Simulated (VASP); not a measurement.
All values below come from PBE GGA, VASP's PBE PAW potentials (set 64) (plane waves; VASP).

VASP ran on this input.

File POSCAR:
```
PbI2
1
    2.2800000000    -3.9490760000     0.0000000000
    2.2800000000     3.9490760000     0.0000000000
    0.0000000000     0.0000000000     6.9800000000
Pb I
1 2
Direct
  0.0000000000   0.0000000000   0.0000000000
  0.3333330000   0.6666670000   0.2680000000
  0.6666670000   0.3333330000   0.7320000000
```

KPOINTS:
```
Automatic mesh
0
Gamma
6 6 4
0 0 0
```

### INCAR
```
ALGO  =  Normal
EDIFF  =  1E-6
ENCUT  =  400
GGA  =  PE
ISIF  =  2
ISMEAR  =  0
LASPH  =  .TRUE.
LCHARG  =  .FALSE.
LMAXMIX  =  4
LREAL  =  .FALSE.
LWAVE  =  .FALSE.
NELM  =  100
PREC  =  Accurate
SIGMA  =  0.2
SYSTEM  =  PbI2
```

POTCAR, in this order: Pb_d I (PBE.64 set). Program: vasp_std.

Task: What will the output report for the number of irreducible k-points (NKPTS), number of bands (NBANDS), largest plane-wave count, number of space-group operations, FFT grid (NGX, NGY, NGZ)?

Result: 
The number of irreducible k-points (NKPTS) is 24 and the number of bands (NBANDS) is 18. The largest plane-wave count comes out as 2300 and the number of space-group operations is 12. The FFT grid (NGX, NGY, NGZ) comes out as 30 × 30 × 48.

The compound is PbI2 in the 1T layered structure. The cell was not relaxed at this level. The run is one of a series of settings (SIGMA = 0.2 against the base run), some of them coarse on purpose.
